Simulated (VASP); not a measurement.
# BiSBr (a cell with a defect): single point with PBE

The system is BiSBr (a cell with a defect).

```
Bi S Br
1.0
     8.25328    0.00156    0.04651
     0.00189    9.74509    0.02348
     0.02326    0.00971    4.06403
Bi S Br
4 4 4
Direct
  0.13716 0.13514 0.26087
  0.84830 0.86765 0.69680
  0.62984 0.35370 0.30129
  0.37746 0.62498 0.74979
  0.84362 0.04201 0.25269
  0.35902 0.42446 0.21813
  0.65412 0.55043 0.71742
  0.50958 0.18603 0.72568
  0.20213 0.93921 0.74711
  0.49206 0.81390 0.27041
  0.01908 0.65350 0.22330
  0.00091 0.31570 0.77581
```

The cell was built by a generator and needn't be a form met in nature.

```
Program                : VASP 6.6.1
Task                   : single point
Functional             : PBE
Potentials or basis    : VASP PAW PBE potentials, release 64 (Bi_d, S, Br)
Cutoff                 : 520 eV
k mesh                 : 2 × 2 × 4
Occupations            : fermi-dirac, width 0.1 eV
Spin                   : no spin polarisation
Dipole correction      : no
Further INCAR settings : ALGO = Fast; EDIFF = 1e-06; NBANDS = 68
```

The pressure is 5.3 GPa and the largest force is 3.173 eV/Å. The band gap on the k mesh is 0.58 eV, indirect (least direct gap 0.72 eV).

Forces on the atoms (eV/Å):
```
Bi   1.104  1.670 -0.051
Bi  -0.125 -1.863  0.796
Bi   2.170 -1.647 -0.674
Bi  -1.744 -1.047  0.012
S   -0.439  0.615 -0.982
S   -2.972  1.099  0.161
S    2.096  0.698  0.691
S   -0.254 -0.567  0.442
Br  -0.361 -0.440  0.276
Br   0.771  0.944 -0.644
Br  -0.335  0.645  0.274
Br   0.089 -0.107 -0.301
```

Stress tensor (GPa, compression positive):
```
 6.30 -1.26 -0.22
-1.26  4.83 -2.38
-0.22 -2.38  4.86
```

Levels at points of the mesh, in eV from the valence-band top:
| k point | band 52 | band 53 | band 54 | band 55 | band 56 | band 57 | band 58 | band 59 | band 60 | band 61 |
| --- | --- | --- | --- | --- | --- | --- | --- | --- | --- | --- |
| (0.00, 0.00, 0.00) | -1.49 | -1.00 | -0.87 | -0.49 | -0.19 | 0.90 | 1.07 | 1.30 | 1.86 | 2.01 |
| (0.50, 0.00, 0.00) | -1.08 | -0.87 | -0.75 | -0.50 | -0.02 | 0.88 | 1.06 | 1.21 | 1.78 | 1.93 |
| (0.00, 0.50, 0.00) | -1.34 | -0.92 | -0.79 | -0.47 | 0.00 | 0.72 | 0.96 | 1.09 | 1.86 | 1.87 |
| (0.50, 0.50, 0.00) | -1.09 | -0.84 | -0.76 | -0.47 | -0.03 | 0.74 | 0.87 | 1.27 | 1.80 | 1.87 |
| (0.00, 0.00, 0.50) | -1.56 | -1.40 | -0.94 | -0.62 | -0.46 | 0.88 | 1.76 | 2.10 | 2.44 | 2.65 |
| (0.50, 0.00, 0.50) | -1.53 | -1.45 | -0.85 | -0.69 | -0.51 | 1.13 | 1.80 | 2.02 | 2.37 | 2.60 |
| (0.00, 0.50, 0.50) | -1.46 | -1.31 | -0.65 | -0.42 | -0.15 | 0.67 | 1.50 | 1.90 | 2.18 | 2.45 |
| (0.50, 0.50, 0.50) | -1.66 | -1.60 | -0.80 | -0.53 | -0.16 | 1.02 | 1.72 | 2.10 | 2.46 | 2.54 |

It took 3 min on 1 thread of Intel(R) Xeon(R) 6975P-C (Granite Rapids), with other jobs on the host, peak memory 0.47 GiB.

Caveat: spin-orbit coupling is left out, which as a rule narrows the gap of such compounds by several tenths of an eV.
